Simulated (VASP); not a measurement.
Level of theory: PBE0 hybrid, VASP's PBE PAW potentials (set 64) (plane waves; VASP).

VASP input:

### KPOINTS
```
Regular mesh
0
G
 6 6 6
0 0 0
```

**INCAR**
```
SYSTEM=ZnTe
GGA=PE   # PBE
LHFCALC=.TRUE.
ISYM=3
SIGMA=0.05   # width (eV)
EDIFF=1E-6   # SCF stop (eV)
NELM=60
ENCUT=520
AEXX=0.25
LCHARG=.FALSE.
LMAXMIX=4
ALGO=Normal   # blocked Davidson
PREC=Accurate
LWAVE=.FALSE.
LREAL=.FALSE.   # projection in real space or not
LASPH=.TRUE.
ISMEAR=0
HFRCUT=-1
PRECFOCK=Fast
ISIF=2   # forces and stress, cell fixed
```

POSCAR:
```
ZnTe
1
    0.0000000000     3.1225409424     3.1225409424
    3.1225409424     0.0000000000     3.1225409424
    3.1225409424     3.1225409424     0.0000000000
Zn Te
1 1
Direct
  0.0000000000   0.0000000000   0.0000000000
  0.2500000000   0.2500000000   0.2500000000
```

POTCAR, in this order: Zn Te (PBE.64 set). Program: vasp_std. Read from the step before: WAVECAR.

Task: What will the output report for the number of irreducible k-points (NKPTS), largest plane-wave count, number of space-group operations, FFT grid (NGX, NGY, NGZ)?

Result: 
```json
{
 "number of irreducible k-points (NKPTS)": "16",
 "largest_plane_wave_count": "1676",
 "number_of_space_group_operations": "24",
 "FFT grid (NGX, NGY, NGZ)": "36 × 36 × 36"
}
```

The compound is ZnTe in the zinc blende structure. This cell is one point of a volume scan, at 1.03 of the reference volume. The cell's shape comes from a PBE relaxation.
